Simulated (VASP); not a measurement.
Given:

```
SnSe
1.0
    2.08771    -5.88970     0.00000
    2.08771     5.88970     0.00000
    0.00000     0.00000     4.16494
Sn Se
2 2
Direct
  0.12871   0.87129   0.25000
  0.87129   0.12871   0.75000
  0.35327   0.64673   0.25000
  0.64673   0.35327   0.75000
```

Method: PBEsol GGA, VASP's PBE PAW potentials (set 64) (plane waves; VASP). Run with 300 eV cut-off, 5×5×5 Γ-centred mesh, Fermi-Dirac smearing of 0.020 eV, potentials Sn_d Se.

At this cut-off the stress carries a Pulay error, which pulls relaxed volumes low.

Give the force on each atom (eV/Å).

```csv
atom,Fx,Fy,Fz
Sn1,0.000,0.533,0.000
Sn2,0.000,-0.533,0.000
Se3,0.000,-0.434,0.000
Se4,0.000,0.434,0.000
```

Give the stress tensor in GPa (positive for a compressed cell).

```
1.64  0.00  0.00
0.00  2.05  0.00
0.00  0.00  1.48
```
The pressure is its mean diagonal, 1.72 GPa.

The structure comes from a computed database's SnSe entry (Cmcm); how it stands against other phases isn't given here. The cell was not relaxed at this level.
